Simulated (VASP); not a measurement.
Computed with r2SCAN meta-GGA, VASP's PBE PAW potentials (set 64) (plane waves; VASP).

A VASP calculation is set up with these files.

INCAR:
```
SYSTEM = BaSi2
PREC = Accurate; ENCUT = 400; LREAL = .FALSE.
LASPH = .TRUE.
EDIFF = 1E-6; NELM = 100; ALGO = Normal
LMAXMIX = 4; LMIXTAU = .TRUE.
ISMEAR = 1; SIGMA = 0.1
METAGGA = R2SCAN
IBRION = 2; NSW = 60; ISIF = 3
EDIFFG = -0.02
LWAVE = .FALSE.; LCHARG = .FALSE.
```

File POSCAR:
```
BaSi2
1
    4.0616529042     0.0000000000     0.0000000000
   -2.0308264521     3.5174944258    -0.0000000000
    0.0000000000    -0.0000000000     5.4103788938
Ba Si
1 2
Direct
  0.0000000000   0.0000000000   0.0000000000
  0.6666670000   0.3333330000   0.5651153750
  0.3333330000   0.6666670000   0.4348846250
```

### KPOINTS
```
K-points
0
Gamma
8 8 5
```

POTCAR, in this order: Ba_sv Si (PBE.64 set). Program: vasp_std.

Output

**OSZICAR**
```
       N       E                     dE             d eps       ncg     rms          rms(c)
DAV:   1     0.346387072818E+02    0.34639E+02   -0.68052E+03  1040   0.100E+03
DAV:   2    -0.445740435385E+02   -0.79213E+02   -0.76634E+02  1415   0.173E+02
DAV:   3    -0.488504853564E+02   -0.42764E+01   -0.42538E+01  1431   0.414E+01
DAV:   4    -0.489348348375E+02   -0.84349E-01   -0.84326E-01  1405   0.625E+00
DAV:   5    -0.489366346678E+02   -0.17998E-02   -0.17998E-02  1501   0.670E-01    0.686E+00
DAV:   6    -0.459276408337E+02    0.30090E+01   -0.10293E+00  1348   0.657E+00    0.420E+00
DAV:   7    -0.442183247283E+02    0.17093E+01   -0.11056E+00  1210   0.943E+00    0.118E+00
DAV:   8    -0.447208784891E+02   -0.50255E+00   -0.87426E-01  1185   0.792E+00    0.732E-01
DAV:   9    -0.451094896974E+02   -0.38861E+00   -0.49738E-01  1060   0.623E+00    0.403E-01
DAV:  10    -0.451452751133E+02   -0.35785E-01   -0.15085E-02  1250   0.109E+00    0.320E-01
DAV:  11    -0.451450760900E+02    0.19902E-03   -0.38805E-02  1055   0.208E+00    0.126E-01
DAV:  12    -0.451642293356E+02   -0.19153E-01   -0.62221E-03  1175   0.743E-01    0.462E-02
DAV:  13    -0.451644684063E+02   -0.23907E-03   -0.12042E-04  1300   0.891E-02    0.428E-02
DAV:  14    -0.451656280892E+02   -0.11597E-02   -0.94767E-05  1130   0.105E-01    0.324E-02
DAV:  15    -0.451667479492E+02   -0.11199E-02   -0.72504E-04  1060   0.276E-01    0.268E-02
DAV:  16    -0.451667219897E+02    0.25960E-04   -0.68911E-05  1193   0.760E-02    0.139E-02
DAV:  17    -0.451667499420E+02   -0.27952E-04   -0.29153E-05  1090   0.504E-02    0.100E-02
DAV:  18    -0.451667492162E+02    0.72581E-06   -0.83414E-06  1290   0.238E-02
   1 F= -.45166749E+02 E0= -.45166586E+02  d E =-.451667E+02
       N       E                     dE             d eps       ncg     rms          rms(c)
DAV:   1    -0.451668931565E+02   -0.14321E-03   -0.24966E-03  1065   0.353E-01    0.301E-02
DAV:   2    -0.451668889123E+02    0.42443E-05   -0.89158E-05  1405   0.747E-02    0.129E-02
DAV:   3    -0.451668836288E+02    0.52834E-05   -0.21434E-05  1225   0.379E-02    0.336E-03
DAV:   4    -0.451668834965E+02    0.13234E-06   -0.73415E-06  1235   0.221E-02
   2 F= -.45166883E+02 E0= -.45166740E+02  d E =-.134280E-03
       N       E                     dE             d eps       ncg     rms          rms(c)
DAV:   1    -0.451669265362E+02   -0.42907E-04   -0.88947E-04  1075   0.211E-01    0.178E-02
DAV:   2    -0.451669226857E+02    0.38505E-05   -0.29351E-05  1410   0.431E-02    0.784E-03
DAV:   3    -0.451669201927E+02    0.24930E-05   -0.88513E-06  1220   0.236E-02    0.251E-03
DAV:   4    -0.451669198747E+02    0.31799E-06   -0.26662E-06  1050   0.130E-02
   3 F= -.45166920E+02 E0= -.45166789E+02  d E =-.170659E-03
```

File OUTCAR:
```
------------------------ aborting loop because EDIFF is reached ----------------------------------------
  FORCE on cell =-STRESS in cart. coord.  units (eV):
  Direction    XX          YY          ZZ          XY          YZ          ZX
  --------------------------------------------------------------------------------------
  Total       -0.0279004     -0.0279004     -0.0302390      0.0000000      0.0000000      0.0000000
  in kB       -0.5776551     -0.5776550     -0.6260732      0.0000000      0.0000000      0.0000000
  external PRESSURE =      -0.5937944 kB  Pullay stress =       0.0000000 kB
  volume of cell :       77.38
      direct lattice vectors                 reciprocal lattice vectors
     4.063730691  0.000000000 -0.000000000     0.246079299  0.142073956 -0.000000000
    -2.031865346  3.519293842  0.000000000    -0.000000000  0.284147913 -0.000000000
     0.000000000  0.000000000  5.410928822     0.000000000  0.000000000  0.184811154
 POSITION                                       TOTAL-FORCE (eV/Angst)
 -----------------------------------------------------------------------------------
     -0.00000      0.00000      0.00000         0.000000      0.000000      0.000000
      2.03187      1.17310      3.05471        -0.000000     -0.000000     -0.015525
     -0.00000      2.34620      2.35622         0.000000      0.000000      0.015525
 -----------------------------------------------------------------------------------
    total drift:                                0.000000     -0.000000      0.000000
  FREE ENERGIE OF THE ION-ELECTRON SYSTEM (eV)
  ---------------------------------------------------
  free  energy   TOTEN  =       -45.1669198747 eV

  energy  without entropy=      -45.1665272871  energy(sigma->0) =      -45.16678901

 reached required accuracy - stopping structural energy minimisation
```
(Selected blocks of OUTCAR.)

File CONTCAR:
```
BaSi2
   1.00000000000000
     4.0637306912982307    0.0000000000000000   -0.0000000000000000
    -2.0318653456491154    3.5192938419489184    0.0000000000000000
     0.0000000000000000    0.0000000000000000    5.4109288223327097
  Ba              Si
     1     2
Direct
     0.0000000000000000    0.0000000000000000    0.0000000000000000
     0.6666669999999968    0.3333330000000032    0.5645444692924450
     0.3333330000000032    0.6666669999999968    0.4354555307075550
```

The structure comes from a computed database's BaSi2 entry (P-3m1); how it stands against other phases isn't given here. This run relaxes it. Symmetry was kept, so distortions that lower it aren't found. The start is the result of an earlier pass.
